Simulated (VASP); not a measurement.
OSZICAR of a VASP run on PbTiO3 (cubic perovskite):

OSZICAR:
```
...
RMM:  18    -0.766589187936E+00   -0.18470E-06   -0.67955E-06  5227   0.306E-03    0.539E-04
RMM:  19    -0.766589453682E+00   -0.26575E-06   -0.86456E-06  5290   0.265E-03    0.585E-04
RMM:  20    -0.766587828794E+00    0.16249E-05   -0.28921E-06  5035   0.238E-03    0.663E-04
RMM:  21    -0.766589851949E+00   -0.20232E-05   -0.51208E-06  4779   0.227E-03    0.495E-04
RMM:  22    -0.766592461151E+00   -0.26092E-05   -0.15248E-06  4963   0.214E-03    0.289E-04
RMM:  23    -0.766592704424E+00   -0.24327E-06   -0.54897E-06  4935   0.181E-03    0.249E-04
RMM:  24    -0.766592332875E+00    0.37155E-06   -0.39849E-06  5152   0.165E-03    0.241E-04
RMM:  25    -0.766592210839E+00    0.12204E-06   -0.52047E-06  4800   0.160E-03    0.354E-04
RMM:  26    -0.766592189326E+00    0.21514E-07   -0.16623E-06  4787   0.144E-03    0.342E-04
RMM:  27    -0.766592254543E+00   -0.65217E-07   -0.29318E-06  5135   0.134E-03    0.355E-04
RMM:  28    -0.766592352983E+00   -0.98440E-07   -0.30806E-07  4994   0.132E-03    0.425E-04
RMM:  29    -0.766592689179E+00   -0.33620E-06   -0.27618E-06  5100   0.123E-03    0.472E-04
RMM:  30    -0.766592694368E+00   -0.51884E-08   -0.42984E-07  5130   0.117E-03    0.505E-04
RMM:  31    -0.766592630332E+00    0.64035E-07   -0.44914E-06  5192   0.113E-03    0.552E-04
RMM:  32    -0.766592847519E+00   -0.21719E-06   -0.13089E-06  5448   0.114E-03    0.466E-04
 Linear response progress:
  Degree of freedom:   2/  4
       N       E                     dE             d eps       ncg     rms          rms(c)
RMM:   1    -0.332891443614E+00   -0.33289E+00   -0.20501E-01  2905   0.423E+00
RMM:   2    -0.333913490004E+00   -0.10220E-02   -0.22187E-02  3602   0.959E-01    0.474E-02
RMM:   3    -0.333651639900E+00    0.26185E-03   -0.25203E-03  4152   0.276E-01    0.254E-02
RMM:   4    -0.333261341666E+00    0.39030E-03   -0.36989E-04  4255   0.106E-01    0.790E-03
RMM:   5    -0.333186007663E+00    0.75334E-04   -0.88184E-05  4401   0.490E-02    0.255E-03
RMM:   6    -0.333202782395E+00   -0.16775E-04   -0.22900E-05  4451   0.240E-02    0.169E-03
RMM:   7    -0.333255857541E+00   -0.53075E-04   -0.70820E-06  4434   0.133E-02    0.507E-04
RMM:   8    -0.333251486582E+00    0.43710E-05   -0.23765E-06  4604   0.737E-03    0.161E-04
RMM:   9    -0.333249092036E+00    0.23945E-05   -0.14690E-06  4691   0.431E-03    0.455E-05
RMM:  10    -0.333249520354E+00   -0.42832E-06   -0.58566E-07  4762   0.266E-03    0.619E-05
RMM:  11    -0.333249305918E+00    0.21444E-06   -0.32181E-07  4773   0.166E-03    0.924E-05
RMM:  12    -0.333250505043E+00   -0.11991E-05   -0.28339E-07  4719   0.113E-03    0.610E-05
RMM:  13    -0.333251176251E+00   -0.67121E-06   -0.13433E-07  4816   0.804E-04    0.432E-05
RMM:  14    -0.333251548402E+00   -0.37215E-06   -0.21052E-07  4927   0.610E-04    0.344E-05
RMM:  15    -0.333252038509E+00   -0.49011E-06   -0.28900E-07  4812   0.495E-04    0.199E-05
RMM:  16    -0.333253046607E+00   -0.10081E-05   -0.11978E-07  4648   0.442E-04    0.153E-05
RMM:  17    -0.333252798204E+00    0.24840E-06   -0.28642E-07  4693   0.378E-04    0.432E-06
RMM:  18    -0.333252665358E+00    0.13285E-06   -0.17258E-07  4970   0.342E-04    0.151E-06
RMM:  19    -0.333252673715E+00   -0.83569E-08   -0.28438E-07  4942   0.320E-04    0.205E-06
RMM:  20    -0.333252660999E+00    0.12716E-07   -0.70312E-08  4864   0.306E-04    0.271E-06
RMM:  21    -0.333252665197E+00   -0.41978E-08   -0.29196E-07  4753   0.297E-04    0.331E-06
RMM:  22    -0.333252672929E+00   -0.77312E-08   -0.14369E-07  4754   0.290E-04    0.297E-06
RMM:  23    -0.333252704510E+00   -0.31581E-07   -0.31399E-07  4890   0.286E-04    0.218E-06
RMM:  24    -0.333252713354E+00   -0.88439E-08   -0.28536E-07  4971   0.283E-04    0.174E-06
RMM:  25    -0.333252765868E+00   -0.52514E-07   -0.27017E-07  4924   0.283E-04    0.692E-07
RMM:  26    -0.333252782837E+00   -0.16969E-07   -0.31708E-07  4892   0.280E-04    0.133E-06
RMM:  27    -0.333252787717E+00   -0.48809E-08   -0.35314E-07  4649   0.279E-04    0.145E-06
RMM:  28    -0.333252776344E+00    0.11373E-07   -0.74419E-08  4474   0.278E-04    0.106E-06
RMM:  29    -0.333252768226E+00    0.81179E-08   -0.35677E-07  4484   0.278E-04    0.751E-07
RMM:  30    -0.333252761065E+00    0.71615E-08   -0.55175E-08  4325   0.277E-04    0.527E-07
 Linear response progress:
  Degree of freedom:   3/  4
       N       E                     dE             d eps       ncg     rms          rms(c)
RMM:   1    -0.374519930914E+00   -0.37452E+00    0.22090E-01  6827   0.293E+00
RMM:   2    -0.364202361678E+00    0.10318E-01   -0.21067E-02  6130   0.831E-01    0.944E-02
RMM:   3    -0.365657400675E+00   -0.14550E-02   -0.44639E-03  6409   0.363E-01    0.510E-02
RMM:   4    -0.367177467663E+00   -0.15201E-02   -0.15326E-03  6333   0.192E-01    0.167E-02
RMM:   5    -0.367157808591E+00    0.19659E-04   -0.41179E-04  6929   0.862E-02    0.599E-03
RMM:   6    -0.367247012003E+00   -0.89203E-04   -0.10338E-04  7266   0.429E-02    0.168E-03
RMM:   7    -0.367242958259E+00    0.40537E-05   -0.37669E-05  7346   0.226E-02    0.954E-04
RMM:   8    -0.367260950992E+00   -0.17993E-04   -0.12731E-05  7481   0.130E-02    0.367E-04
RMM:   9    -0.367261244436E+00   -0.29344E-06   -0.70736E-06  7521   0.792E-03    0.263E-04
RMM:  10    -0.367261844821E+00   -0.60038E-06   -0.92806E-07  7694   0.488E-03    0.125E-04
RMM:  11    -0.367264505719E+00   -0.26609E-05    0.33322E-06  7660   0.320E-03    0.589E-05
RMM:  12    -0.367264833236E+00   -0.32752E-06    0.11233E-06  7966   0.213E-03    0.422E-05
RMM:  13    -0.367266083359E+00   -0.12501E-05    0.26114E-06  7501   0.149E-03    0.235E-05
RMM:  14    -0.367265694823E+00    0.38854E-06    0.10150E-06  7685   0.107E-03    0.359E-05
RMM:  15    -0.367265785172E+00   -0.90349E-07    0.11857E-06  7869   0.786E-04    0.407E-05
RMM:  16    -0.367265629236E+00    0.15594E-06    0.26090E-08  7713   0.597E-04    0.649E-05
RMM:  17    -0.367265997507E+00   -0.36827E-06    0.50051E-07  7406   0.484E-04    0.425E-05
RMM:  18    -0.367266109319E+00   -0.11181E-06    0.41458E-08  7920   0.393E-04    0.378E-05
RMM:  19    -0.367266204916E+00   -0.95597E-07    0.72471E-07  7952   0.333E-04    0.318E-05
RMM:  20    -0.367266269584E+00   -0.64668E-07    0.20475E-07  7989   0.289E-04    0.301E-05
RMM:  21    -0.367266284573E+00   -0.14990E-07   -0.13233E-08  7955   0.260E-04    0.298E-05
RMM:  22    -0.367266277505E+00    0.70684E-08   -0.36819E-07  7611   0.240E-04    0.330E-05
 Linear response progress:
  Degree of freedom:   4/  4
       N       E                     dE             d eps       ncg     rms          rms(c)
RMM:   1    -0.385112038339E+00   -0.38511E+00    0.20144E-01  4484   0.345E+00
RMM:   2    -0.369639620735E+00    0.15472E-01   -0.42526E-02  3970   0.988E-01    0.156E-01
RMM:   3    -0.372148080310E+00   -0.25085E-02   -0.11614E-02  4136   0.492E-01    0.942E-02
RMM:   4    -0.374238935179E+00   -0.20909E-02   -0.41401E-03  4319   0.292E-01    0.347E-02
RMM:   5    -0.374723015456E+00   -0.48408E-03   -0.11659E-03  4775   0.156E-01    0.124E-02
RMM:   6    -0.374850479504E+00   -0.12746E-03   -0.45879E-04  4812   0.867E-02    0.344E-03
RMM:   7    -0.374844694543E+00    0.57850E-05   -0.17382E-04  4761   0.513E-02    0.205E-03
RMM:   8    -0.374834063207E+00    0.10631E-04   -0.78284E-05  4688   0.321E-02    0.709E-04
RMM:   9    -0.374846010548E+00   -0.11947E-04   -0.44083E-05  4978   0.204E-02    0.921E-04
RMM:  10    -0.374849586899E+00   -0.35764E-05   -0.23927E-05  4829   0.129E-02    0.529E-04
RMM:  11    -0.374853747657E+00   -0.41608E-05   -0.23899E-05  4733   0.857E-03    0.273E-04
RMM:  12    -0.374850691433E+00    0.30562E-05   -0.99046E-06  4736   0.575E-03    0.436E-04
RMM:  13    -0.374851471588E+00   -0.78015E-06   -0.10831E-05  4968   0.390E-03    0.327E-04
RMM:  14    -0.374851720202E+00   -0.24861E-06   -0.61482E-06  4792   0.265E-03    0.144E-04
RMM:  15    -0.374852727016E+00   -0.10068E-05   -0.50788E-06  4991   0.184E-03    0.108E-04
RMM:  16    -0.374852865597E+00   -0.13858E-06   -0.42533E-06  4913   0.130E-03    0.484E-05
RMM:  17    -0.374853158220E+00   -0.29262E-06   -0.34512E-06  4921   0.935E-04    0.801E-06
RMM:  18    -0.374853267478E+00   -0.10926E-06   -0.24122E-06  5177   0.681E-04    0.964E-06
RMM:  19    -0.374853357087E+00   -0.89609E-07   -0.18831E-06  5064   0.507E-04    0.138E-05
RMM:  20    -0.374853423755E+00   -0.66668E-07   -0.15381E-06  5052   0.390E-04    0.156E-05
RMM:  21    -0.374853492359E+00   -0.68604E-07   -0.11359E-06  4892   0.314E-04    0.829E-06
RMM:  22    -0.374853503941E+00   -0.11583E-07   -0.12843E-06  4982   0.257E-04    0.446E-06
RMM:  23    -0.374853573921E+00   -0.69980E-07   -0.62092E-07  4916   0.221E-04    0.355E-06
RMM:  24    -0.374853518305E+00    0.55617E-07   -0.88046E-07  4861   0.196E-04    0.799E-06
RMM:  25    -0.374853584980E+00   -0.66675E-07    0.21870E-07  4818   0.178E-04    0.143E-06
RMM:  26    -0.374853579134E+00    0.58459E-08   -0.28487E-07  4974   0.160E-04    0.160E-06
RMM:  27    -0.374853568012E+00    0.11122E-07    0.16286E-07  4841   0.150E-04    0.440E-06
RMM:  28    -0.374853573144E+00   -0.51323E-08   -0.15860E-07  4768   0.142E-04    0.392E-06
RMM:  29    -0.374853588309E+00   -0.15165E-07    0.38658E-07  4829   0.138E-04    0.229E-06
RMM:  30    -0.374853605465E+00   -0.17156E-07   -0.85189E-08  4897   0.135E-04    0.584E-07
RMM:  31    -0.374853600120E+00    0.53452E-08   -0.20058E-07  4610   0.132E-04    0.116E-06
RMM:  32    -0.374853600892E+00   -0.77168E-09    0.12757E-07  4440   0.130E-04    0.120E-06
RMM:  33    -0.374853603609E+00   -0.27177E-08   -0.68898E-08  4417   0.130E-04    0.864E-07
 Linear response finished
```

Q: Which electronic solver shows in the log?

A: It is RMM-DIIS. These lines are the linear-response (DFPT) steps, so they don't show the ground state's solver: the INCAR had ALGO = Normal.

Q: Is the last E in the log the crystal's total energy, and had it settled?

A: It is not the total energy but the energy of the linear response for degree of freedom 4. It had settled: its last change, -0.27177E-08, is smaller than EDIFF = 1E-8 (PBEsol GGA, plane waves, VASP's PBE PAW potentials (set 64)).

The compound is PbTiO3 in the cubic perovskite structure, the ideal cubic form; the compound distorts at low or room temperature. It was relaxed first.
